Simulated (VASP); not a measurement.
A convergence study with VASP on InAs (zinc blende): a few settings are varied, all else stays as given below, so the limit is that of these other settings. The cell's lengths are 1 % over those of the tabulated start and one atom is moved, so it is off equilibrium.

```
CELL_PARAMETERS angstrom
      0.00000     3.06030     3.06030
      3.06030     0.00000     3.06030
      3.06030     3.06030     0.00000
ATOMIC_POSITIONS crystal
  In 0.00000 0.00000 0.00000
  As 0.24010 0.25990 0.25990
```

Method: PBEsol GGA, VASP's PBE PAW potentials (set 64) (plane waves; VASP 6.6.1). The last row used: ADDGRID = .TRUE., 500 eV cut-off, 8×8×8 Γ-centred mesh, Gaussian smearing of 0.050 eV, potentials In_d As.

```json
[
 {"setting": "ADDGRID = unset, ENCUT = 200, PREC = Low", "E (eV/atom)": "-4.1785", "pressure (GPa)": "-10.61", "plane waves": "380"},
 {"setting": "ADDGRID = unset, ENCUT = 200, PREC = Normal", "E (eV/atom)": "-4.1771", "pressure (GPa)": "-10.60", "plane waves": "380"},
 {"setting": "ADDGRID = .TRUE., ENCUT = 200, PREC = Normal", "E (eV/atom)": "…", "pressure (GPa)": "-10.61", "plane waves": "380"},
 {"setting": "ADDGRID = .TRUE., ENCUT = 200, PREC = Accurate", "E (eV/atom)": "-4.1759", "pressure (GPa)": "-10.63", "plane waves": "380"},
 {"setting": "ADDGRID = unset, ENCUT = 300, PREC = Low", "E (eV/atom)": "-4.2369", "pressure (GPa)": "-0.94", "plane waves": "692"},
 {"setting": "ADDGRID = unset, ENCUT = 300, PREC = Normal", "E (eV/atom)": "-4.2356", "pressure (GPa)": "-0.96", "plane waves": "692"},
 {"setting": "ADDGRID = .TRUE., ENCUT = 300, PREC = Normal", "E (eV/atom)": "-4.2356", "pressure (GPa)": "-0.94", "plane waves": "692"},
 {"setting": "ADDGRID = .TRUE., ENCUT = 300, PREC = Accurate", "E (eV/atom)": "…", "pressure (GPa)": "…", "plane waves": "692"},
 {"setting": "ADDGRID = unset, ENCUT = 400, PREC = Low", "E (eV/atom)": "-4.2373", "pressure (GPa)": "-0.73", "plane waves": "1056"},
 {"setting": "ADDGRID = unset, ENCUT = 400, PREC = Normal", "E (eV/atom)": "-4.2360", "pressure (GPa)": "-0.74", "plane waves": "1056"},
 {"setting": "ADDGRID = .TRUE., ENCUT = 400, PREC = Normal", "E (eV/atom)": "-4.2360", "pressure (GPa)": "-0.74", "plane waves": "1056"},
 {"setting": "ADDGRID = .TRUE., ENCUT = 400, PREC = Accurate", "E (eV/atom)": "-4.2360", "pressure (GPa)": "-0.74", "plane waves": "1056"},
 {"setting": "ADDGRID = unset, ENCUT = 500, PREC = Low", "E (eV/atom)": "-4.2374", "pressure (GPa)": "-0.71", "plane waves": "1475"},
 {"setting": "ADDGRID = unset, ENCUT = 500, PREC = Normal", "E (eV/atom)": "-4.2361", "pressure (GPa)": "-0.72", "plane waves": "1475"},
 {"setting": "ADDGRID = .TRUE., ENCUT = 500, PREC = Normal", "E (eV/atom)": "-4.2362", "pressure (GPa)": "-0.72", "plane waves": "1475"},
 {"setting": "ADDGRID = .TRUE., ENCUT = 500, PREC = Accurate", "E (eV/atom)": "-4.2362", "pressure (GPa)": "-0.72", "plane waves": "1475"}
]
```

**Question.** Complete the blanks.

**Answer.** 
- ADDGRID = .TRUE., ENCUT = 300, PREC = Accurate, E (eV/atom): -4.2355
- ADDGRID = .TRUE., ENCUT = 300, PREC = Accurate, pressure (GPa): -0.95
- ADDGRID = .TRUE., ENCUT = 200, PREC = Normal, E (eV/atom): -4.1772

Left out are rungs that failed or repeat a setting and relaxations that didn't move; long series are thinned to 24 rows.

The compound is InAs in the zinc blende structure. The cell was not relaxed at this level, it is distorted from the ideal structure.
